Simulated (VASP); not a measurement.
# AlOs (P6_3/mmc) in VASP: notebook

Runs on AlOs. Level: PBEsol. Tasks: single point.

All numbers are computed with VASP 6.6.1; they aren't measurements. Logs are shortened: lines on timing, memory, paths and dates and some standing lists are left out, and cuts for length are marked.

## Step 1: The crystal as given

It takes space group P6_3/mmc (No. 194, hexagonal). Conventional cell: a = 4.005 Å, b = 4.005 Å, c = 4.935 Å, α = 90.00°, β = 90.00°, γ = 120.00°. Os (site symmetry -3m) has 2 Os at 2.47 Å and 6 Al at 2.62 Å as nearest neighbours. Al (site symmetry -6m2) is surrounded by 6 Os at 2.62 Å.

The cell comes from a database or a generator and needn't be the stable form of this composition.

## Step 2: Single point, PBEsol

The input, INCAR:

```
PREC     = Accurate       # precision mode
ENCUT    = 520            # plane-wave cutoff, eV
EDIFF    = 1E-7           # SCF threshold, eV
ISMEAR   = 0              # smearing method
SIGMA    = 0.05           # smearing width, eV
LREAL    = F              # projectors in reciprocal space
LASPH    = T              # aspherical terms in the spheres
NELM     = 60             # most SCF steps
ALGO     = Normal         # electronic algorithm
ISIF     = 2              # what is computed and relaxed
LWAVE    = F              # write WAVECAR
LCHARG   = F              # write CHGCAR
GGA      = PS             # functional
NBANDS   = 19             # bands
```

The input, KPOINTS:

```
regular mesh
0
Gamma
  10 10 6
```

The input, POSCAR:

```
AlOs
1.0
    4.0054046367      0.0000000000      0.0000000000
   -2.0027023183      3.4687821678      0.0000000000
    0.0000000000      0.0000000000      4.9348178123
Os Al
2 2
Direct
    0.0000000000      0.0000000000      0.0000000000
    0.0000000000      0.0000000000      0.5000000000
    0.3333333333      0.6666666667      0.2500000000
    0.6666666667      0.3333333333      0.7500000000
```

Potentials or basis: VASP PAW PBE potentials, release 64 (Os, Al).

Started as:

```console
> cat potpaw_PBE.64/Os/POTCAR potpaw_PBE.64/Al/POTCAR > POTCAR
> mpirun -np 1 vasp_std > vasp.out
```

OUTCAR:

```text
PREC = Accurate
   ENCUT = 520
   EDIFF = 1E-7
   ISMEAR = 0
   LREAL = F
   LASPH = T
   NELM = 60
   ISIF = 2
   GGA = PS

 ion  position               nearest neighbor table
   1  0.000  0.000  0.000-   2 2.47   2 2.47   4 2.62   3 2.62   3 2.62   4 2.62   4 2.62   3 2.62

   2  0.000  0.000  0.500-   1 2.47   1 2.47   4 2.62   3 2.62   3 2.62   4 2.62   4 2.62   3 2.62

   3  0.333  0.667  0.250-   1 2.62   2 2.62   1 2.62   2 2.62   1 2.62   2 2.62
   4  0.667  0.333  0.750-   1 2.62   2 2.62   1 2.62   2 2.62   1 2.62   2 2.62

  LATTYP: Found a hexagonal cell.
 ALAT       =     4.0054046367
 C/A-ratio  =     1.2320397712

  Lattice vectors:

 A1 = (   4.0054046367,   0.0000000000,   0.0000000000)
 A2 = (  -2.0027023183,   3.4687821678,   0.0000000000)
 A3 = (   0.0000000000,   0.0000000000,   4.9348178123)

Analysis of symmetry for initial positions (statically):
=====================================================================
 Subroutine PRICEL returns:
 Original cell was already a primitive cell.

 Routine SETGRP: Setting up the symmetry group for a
 hexagonal supercell.

 Subroutine GETGRP returns: Found 24 space group operations
 (whereof 12 operations were pure point group operations)
 out of a pool of 24 trial point group operations.

The static configuration has the point symmetry D_3d.
 The point group associated with its full space group is D_6h.

Analysis of symmetry for dynamics (positions and initial velocities):
=====================================================================
 Subroutine PRICEL returns:
 Original cell was already a primitive cell.

 Routine SETGRP: Setting up the symmetry group for a
 hexagonal supercell.

 Subroutine GETGRP returns: Found 24 space group operations
 (whereof 12 operations were pure point group operations)
 out of a pool of 24 trial point group operations.

The dynamic configuration has the point symmetry D_3d.
 The point group associated with its full space group is D_6h.

 Subroutine INISYM returns: Found 24 space group operations
 (whereof 12 operations are pure point group operations),
 and found     1 'primitive' translations

----------------------------------------------------------------------------------------

                                     Primitive cell

  volume of cell :      68.5637

  direct lattice vectors                    reciprocal lattice vectors
     4.005404637  0.000000000  0.000000000     0.249662666  0.144142807  0.000000000
    -2.002702318  3.468782168  0.000000000     0.000000000  0.288285615  0.000000000
     0.000000000  0.000000000  4.934817812     0.000000000  0.000000000  0.202641726

  length of vectors
     4.005404637  4.005404637  4.934817812     0.288285615  0.288285615  0.202641726

  position of ions in fractional coordinates (direct lattice)
     0.000000000  0.000000000  0.000000000
     0.000000000  0.000000000  0.500000000
     0.333333333  0.666666667  0.250000000
     0.666666667  0.333333333  0.750000000

  ion indices of the primitive-cell ions
   primitive index   ion index
                 1           1
                 2           2
                 3           3
                 4           4

----------------------------------------------------------------------------------------

 KPOINTS: regular mesh

Automatic generation of k-mesh.
 Grid dimensions read from file:
 generate k-points for:   10   10    6

 Generating k-lattice:

  Cartesian coordinates                     Fractional coordinates (reciprocal lattice)
     0.024966267  0.014414281  0.000000000     0.100000000  0.000000000  0.000000000
     0.000000000  0.028828561  0.000000000     0.000000000  0.100000000  0.000000000
     0.000000000  0.000000000  0.033773621     0.000000000  0.000000000  0.166666667

  Length of vectors
     0.028828561  0.028828561  0.033773621

  Shift w.r.t. Gamma in fractional coordinates (k-lattice)
     0.000000000  0.000000000  0.000000000

 Subroutine IBZKPT returns following result:
 ===========================================

 Found     56 irreducible k-points:

 Following reciprocal coordinates:
            Coordinates               Weight
  0.000000  0.000000  0.000000      1.000000
  0.100000  0.000000  0.000000      6.000000
  0.200000  0.000000  0.000000      6.000000
  0.300000  0.000000  0.000000      6.000000
  0.400000  0.000000  0.000000      6.000000
  0.500000  0.000000  0.000000      3.000000
[... 16 lines left out ...]
  0.300000  0.100000  0.166667     24.000000
  0.400000  0.100000  0.166667     24.000000
 [... further k-points ...]
   k-points           NKPTS =     56   k-points in BZ     NKDIM =     56   number of bands    NBANDS=     19
   number of dos      NEDOS =    301   number of ions     NIONS =      4
   total plane-waves  NPLWV =  36000
   dimension x,y,z NGX =    30 NGY =   30 NGZ =   40
   dimension x,y,z NGXF=    60 NGYF=   60 NGZF=   80
   ions per type =               2   2
   NGX,Y,Z   is equivalent  to a cutoff of  12.45, 12.45, 13.48 a.u.
   NGXF,Y,Z  is equivalent  to a cutoff of  24.90, 24.90, 26.95 a.u.
 SYSTEM =  unknown system
   PREC   = accura    normal or accurate (medium, high low for compatibility)
   ISTART =      0    job   : 0-new  1-cont  2-samecut
   ICHARG =      2    charge: 1-file 2-atom 10-const
   ISPIN  =      1    spin polarized calculation?
   LNONCOLLINEAR =      F non collinear calculations
   LSORBIT =      F    spin-orbit coupling
   LASPH  =      T    aspherical Exc in radial PAW
   ENCUT  =  520.0 eV  38.22 Ry    6.18 a.u.   7.45  7.45  9.18*2*pi/ulx,y,z
   NELM   =     60;   NELMIN=  2; NELMDL= -5     # of ELM steps
   EDIFF  = 0.1E-06   stopping-criterion for ELM
   LREAL  =      F    real-space projection
   EDIFFG = 0.1E-05   stopping-criterion for IOM
   NSW    =      0    number of steps for IOM
   IBRION =     -1    ionic relax: 0-MD 1-quasi-New 2-CG
   NFREE  =      0    steps in history (QN), initial steepest desc. (CG)
   ISIF   =      2    stress and relaxation
   ISYM   =      2    0-nonsym 1-usesym 2-fastsym
   POTIM  = 0.5000    time-step for ionic-motion
   TEBEG  =    0.0;   TEEND  =   0.0 temperature during run
   PSTRESS=    0.0 pullay stress
   NELECT =      22.0000    total number of electrons
   NUPDOWN=      -1.0000    fix difference up-down
   EMIN   =  10.00;   EMAX   =-10.00  energy-range for DOS
   EFERMI =   0.00;   METHOD = LEGACY
   ISMEAR =     0;   SIGMA  =   0.05  broadening in eV -4-tet -1-fermi 0-gaus
   EFERMI_NEDOS =   21; number of points for ismear=-14 and -15
   IALGO  =     38    algorithm
   IMIX   =      4    mixing-type and parameters
     AMIX     =   0.40;   BMIX     =  1.00
     AMIX_MAG =   1.60;   BMIX_MAG =  1.00
  volume/ion in A,a.u.               =      17.14       115.67
  Fermi-wavevector in a.u.,A,eV,Ry     =   1.120773  2.117953 17.090706  1.256131
  Thomas-Fermi vector in A             =   2.257422
   LORBIT       =      0    0 simple, 1 ext, 2 COOP (PROOUT), +10 PAW based schemes
   GGA     = PS    functional components
   LHFCALC =     F    Hartree Fock is set to
   AEXX    =    0.0000 exact exchange contribution
   IVDW    =     0    specifies the selected vdW correction
   LEPSILON=     F    determine dielectric tensor
   LRPA    =     F    only Hartree local field effects (RPA)
 non-spin polarized calculation
 Gauss-broadening in eV      SIGMA  =   0.05
  energy-cutoff  :      520.00
  volume of cell :       68.56
 maximum number of plane-waves:      1873
 NGX is ok and might be reduce to    30
   NGX = 15   NGY = 15   NGZ = 19

 number of electron      21.9999998 magnetization

 Free energy of the ion-electron system (eV)
  ---------------------------------------------------
  ext. energy  EPLUGINS =         0.00000000
  ---------------------------------------------------
  free energy    TOTEN  =       -31.49450800 eV

  energy without entropy =      -31.49014460  energy(sigma->0) =      -31.49232630

 E-fermi :   6.1787     XC(G=0): -11.3589

 val. band max:        6.1758776602   @ k =   0.5000   0.0000   0.3333
 cond. band min:       6.1824397420   @ k =   0.4000   0.2000   0.3333
 fundamental gap:      0.0065620818
 Fermi energy:         6.1787348745

 k-point     1 :       0.0000    0.0000    0.0000
  band No.  band energies     occupation
      1      -3.1429      2.00000
      2       1.1286      2.00000
      3       1.9755      2.00000
      4       1.9755      2.00000
      5       2.0830      2.00000
      6       3.3227      2.00000
[... 11 lines left out ...]
     18      14.2025      0.00000
     19      14.2025      0.00000

 k-point     2 :       0.1000    0.0000    0.0000
  band No.  band energies     occupation
      1      -3.0052      2.00000
      2       1.1297      2.00000
      3       1.6987      2.00000
      4       1.9728      2.00000
      5       2.2324      2.00000
      6       3.1885      2.00000
[... 11 lines left out ...]
     18      13.9637      0.00000
     19      14.1125      0.00000

 k-point     3 :       0.2000    0.0000    0.0000
  band No.  band energies     occupation
      1      -2.6043      2.00000
      2       1.1227      2.00000
      3       1.2292      2.00000
      4       1.9542      2.00000
      5       2.6605      2.00000
      6       2.8504      2.00000
[... 11 lines left out ...]
     18      14.1155      0.00000
     19      14.3381      0.00000

 k-point     4 :       0.3000    0.0000    0.0000
  band No.  band energies     occupation
      1      -1.9883      2.00000
      2       0.8225      2.00000
      3       1.1189      2.00000
      4       1.9145      2.00000
      5       2.4090      2.00000
      6       3.2607      2.00000
[... 407 lines left out ...]
     18      13.8325      0.00000
     19      14.0633      0.00000

 k-point    23 :       0.3000    0.1000    0.1667
  band No.  band energies     occupation
      1      -1.2929      2.00000
      2       0.7194      2.00000
      3       1.3595      2.00000
      4       2.0278      2.00000
      5       2.2860      2.00000
      6       3.2589      2.00000
[... 11 lines left out ...]
     18      13.4109      0.00000
     19      13.9561      0.00000

 k-point    24 :       0.4000    0.1000    0.1667
  band No.  band energies     occupation
      1      -0.6473      2.00000
      2       0.6981      2.00000
      3       1.0531      2.00000
      4       1.9484      2.00000
      5       2.0373      2.00000
      6       3.5148      2.00000
[... 11 lines left out ...]
     18      13.1646      0.00000
     19      14.0412      0.00000

 [... further k-points ...]
[... 5 lines left out ...]
  --------------------------------------------------------------------------------------
  -------------------------------------------------------------------------------------
  Total       -1.1835347     -1.1835347     -1.1663310     -0.0000000     -0.0000000      0.0000000
  in kB      -27.6564891    -27.6564891    -27.2544781     -0.0000000     -0.0000000      0.0000000
  external PRESSURE =     -27.5224855 kB  Pullay stress =       0.0000000 kB

 VOLUME and BASIS-vectors are now :
 -----------------------------------------------------------------------------
  energy-cutoff  :      520.00
  volume of cell :       68.56
      direct lattice vectors                 reciprocal lattice vectors
     4.005404637  0.000000000  0.000000000     0.249662666  0.144142807  0.000000000
    -2.002702318  3.468782168  0.000000000     0.000000000  0.288285615  0.000000000
     0.000000000  0.000000000  4.934817812     0.000000000  0.000000000  0.202641726

 POSITION                                       TOTAL-FORCE (eV/Angst)
 -----------------------------------------------------------------------------------
      0.00000      0.00000      0.00000        -0.000000      0.000000      0.000000
      0.00000      0.00000      2.46741        -0.000000      0.000000      0.000000
     -0.00000      2.31252      1.23370        -0.000000      0.000000      0.000000
      2.00270      1.15626      3.70111         0.000000      0.000000     -0.000000
 -----------------------------------------------------------------------------------
    total drift:                                0.000000     -0.000000      0.000000

  FREE ENERGIE OF THE ION-ELECTRON SYSTEM (eV)
  ---------------------------------------------------
  free  energy   TOTEN  =       -31.4945079982 eV

  energy  without entropy=      -31.4901445999  energy(sigma->0) =      -31.49232630
```

Wall time 38 s (1 thread of Intel Xeon 6975P-C (Granite Rapids), shared host); peak memory 0.22 GiB.

What came out:

* Free energy: -31.4945 eV
* Pressure: -2.8 GPa
* Band gap on the k mesh: none (metal or under the smearing width)

Caveat: the PAW data sets were made with another functional, which shifts forces and pressure a little. Spin-orbit coupling is left out, which matters for the levels of Os.

[end of part 1 of 2]
